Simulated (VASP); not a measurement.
Computed with r2SCAN meta-GGA, VASP's PBE PAW potentials (set 64) (plane waves; VASP).

VASP ran on this input.

**KPOINTS**
```
Automatic mesh
0
Gamma
4 4 4
0 0 0
```

INCAR:
```
ENCUT=400   # plane-wave cut-off (eV)
LASPH=.TRUE.   # aspherical one-centre terms
EDIFF=1E-6
NSW=60   # most ionic steps
LCHARG=.FALSE.
SIGMA=0.05   # width (eV)
LMAXMIX=4   # l cut-off of mixed one-centre charges
ISMEAR=0   # Gaussian
LMIXTAU=.TRUE.
IBRION=2
ISIF=3
EDIFFG=-0.02   # ionic stop
SYSTEM=CsSnBr3
ALGO=Normal   # blocked Davidson
METAGGA=R2SCAN
LREAL=.FALSE.   # projection in real space or not
NELM=100   # most electronic steps
PREC=Accurate
LWAVE=.FALSE.
```

POSCAR:
```
CsSnBr3
1
    5.7250690797    -0.0000000000     0.0000000000
   -0.0000000000     5.7250690797    -0.0000000000
    0.0000000000    -0.0000000000     5.7250690797
Cs Sn Br
1 1 3
Direct
  0.0000000000   0.0000000000   0.0000000000
  0.5000000000   0.5000000000   0.5000000000
  0.5000000000   0.0000000000   0.5000000000
  0.0000000000   0.5000000000   0.5000000000
  0.5000000000   0.5000000000   0.0000000000
```

POTCAR, in this order: Cs_sv Sn_d Br (PBE.64 set). Program: vasp_std.

Question: What will the output report for the number of irreducible k-points (NKPTS), number of bands (NBANDS), largest plane-wave count, number of space-group operations, FFT grid (NGX, NGY, NGZ)?

Answer: 
| Item | Result |
|---|---|
| number of irreducible k-points (NKPTS) | 10 |
| number of bands (NBANDS) | 26 |
| largest plane-wave count | 3448 |
| number of space-group operations | 48 |
| FFT grid (NGX, NGY, NGZ) | 40 × 40 × 40 |

The structure comes from a computed database's CsSnBr3 entry (Pm-3m); how it stands against other phases isn't given here. This run relaxes it. Symmetry was kept, so distortions that lower it aren't found. The start isn't relaxed at this level: the cell grows from 187.65 to 198.90 Å^3 in this run.
